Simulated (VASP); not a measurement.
Calculation: PBE GGA, VASP's PBE PAW potentials (set 64) (plane waves; VASP 6.6.1).

Input for VASP

File POSCAR:
```
ZrN
4.580
  0.0000000000   0.5000000000   0.5000000000
  0.5000000000   0.0000000000   0.5000000000
  0.5000000000   0.5000000000   0.0000000000
Zr N
1 1
Cartesian
  0.0000000000   0.0000000000   0.0000000000
  0.5000000000   0.5000000000   0.5000000000
```

### KPOINTS
```
Automatic mesh
0
Gamma
12 12 12
0 0 0
```

### INCAR
```
# general
SYSTEM   =  ZrN
PREC     =  Accurate
ENCUT    =  520
LREAL    =  .FALSE.   # projection in real space or not
LASPH    =  .TRUE.   # aspherical one-centre terms

# electronic loop
EDIFF    =  1E-6   # SCF stop (eV)
NELM     =  100   # most electronic steps
ALGO     =  Normal   # blocked Davidson
IMIX     =  4
AMIX     =  1.0
BMIX     =  3.0
LMAXMIX  =  4   # l cut-off of mixed one-centre charges

# smearing
ISMEAR   =  1
SIGMA    =  0.1

# functional
GGA      =  PE   # PBE

# ions
ISIF     =  2   # forces and stress, cell fixed

# output
LWAVE    =  .FALSE.
LCHARG   =  .FALSE.
```

POTCAR, in this order: Zr_sv N (PBE.64 set). Program: vasp_std.

The resulting files:

File OSZICAR:
```
       N       E                     dE             d eps       ncg     rms          rms(c)
DAV:   1     0.133060719104E+03    0.13306E+03   -0.95782E+03  1728   0.141E+03
DAV:   2    -0.168527473069E+02   -0.14991E+03   -0.14189E+03  2068   0.373E+02
DAV:   3    -0.235521468422E+02   -0.66994E+01   -0.65504E+01  2384   0.767E+01
DAV:   4    -0.238330277239E+02   -0.28088E+00   -0.27876E+00  2364   0.140E+01
DAV:   5    -0.238377999538E+02   -0.47722E-02   -0.47717E-02  2340   0.171E+00    0.223E+01
DAV:   6    -0.210538435191E+02    0.27840E+01   -0.26526E+01  2100   0.401E+01    0.921E+00
DAV:   7    -0.203912445409E+02    0.66260E+00   -0.39943E+00  2016   0.150E+01    0.546E+00
DAV:   8    -0.203728224474E+02    0.18422E-01   -0.22032E-01  2236   0.488E+00    0.857E-01
DAV:   9    -0.203739016162E+02   -0.10792E-02   -0.24523E-02  2648   0.115E+00    0.256E-01
DAV:  10    -0.203754553018E+02   -0.15537E-02   -0.12763E-03  2404   0.384E-01    0.241E-01
DAV:  11    -0.203757608592E+02   -0.30556E-03   -0.61902E-04  2540   0.240E-01    0.615E-02
DAV:  12    -0.203758209196E+02   -0.60060E-04   -0.12397E-04  2816   0.886E-02    0.124E-02
DAV:  13    -0.203758203840E+02    0.53555E-06   -0.30590E-06  1908   0.189E-02
   1 F= -.20375820E+02 E0= -.20376074E+02  d E =0.759849E-03
```

OUTCAR:
```
------------------------ aborting loop because EDIFF is reached ----------------------------------------
  FORCE on cell =-STRESS in cart. coord.  units (eV):
  Direction    XX          YY          ZZ          XY          YZ          ZX
  --------------------------------------------------------------------------------------
  Total        0.3888889      0.3888889      0.3888889      0.0000000      0.0000000     -0.0000000
  in kB       25.9417776     25.9417776     25.9417776      0.0000000      0.0000000     -0.0000000
  external PRESSURE =      25.9417776 kB  Pullay stress =       0.0000000 kB
  volume of cell :       24.02
      direct lattice vectors                 reciprocal lattice vectors
     0.000000000  2.290000000  2.290000000    -0.218340611  0.218340611  0.218340611
     2.290000000  0.000000000  2.290000000     0.218340611 -0.218340611  0.218340611
     2.290000000  2.290000000  0.000000000     0.218340611  0.218340611 -0.218340611
  FREE ENERGIE OF THE ION-ELECTRON SYSTEM (eV)
  ---------------------------------------------------
  free  energy   TOTEN  =       -20.3758203840 eV

  energy  without entropy=      -20.3765802329  energy(sigma->0) =      -20.37607367
```
(Selected blocks of OUTCAR.)

The compound is ZrN in the rock salt structure. The cell was not relaxed at this level. The run is one of a series of settings (AMIX = 1.0, BMIX = 3.0, IMIX = 4 against the base run), some of them coarse on purpose. The electron count is odd and the run is not spin-polarised, which forces a metal.
